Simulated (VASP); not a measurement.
```
Nb
1.0
   -1.65616     1.66900     1.62730
    1.65616    -1.66900     1.62730
    1.65616     1.66900    -1.62730
Nb
1
Direct
  0.00000   0.00000   0.00000
```

The base run (VASP): PBE GGA, plane waves, VASP's PBE PAW potentials (set 64). Numerical set-up: 400 eV cut-off, 14×14×14 Γ-centred mesh, first-order Methfessel-Paxton smearing of 0.10 eV, potentials Nb_sv.

The base run took about 30 core-seconds. Times come from single runs on busy shared machines, so they are rough: good to a factor of about 2.

Pressures at a finite cut-off, here 400 eV, hold a Pulay part, which wasn't tested here.

| setting | cost over the base run | electronic steps | pressure (GPa) |
|---|---|---|---|
| base run | reference | 12 | 0.63 |
| IVDW = 12 | within a factor of 2 | 12 | -6.24 |
| GGA = RE | within a factor of 2 | 12 | 2.73 |
| IVDW = 11 | within a factor of 2 | 12 | -6.05 |
| GGA = PS | within a factor of 2 | 12 | -5.39 |
| GGA = AM | within a factor of 2 | 12 | -5.80 |
| GGA removed, LMIXTAU = .TRUE., METAGGA = SCAN | ? | ? | ? |

Question: Complete the blanks.

Answer: 
- GGA removed, LMIXTAU = .TRUE., METAGGA = SCAN, cost over the base run: about 9 times
- GGA removed, LMIXTAU = .TRUE., METAGGA = SCAN, electronic steps: 24
- GGA removed, LMIXTAU = .TRUE., METAGGA = SCAN, pressure (GPa): -1.36

Left out are runs that failed, have no time on record or changed the cell.

The compound is Nb in the bcc structure. The cell was not relaxed at this level, it is distorted from the ideal structure.
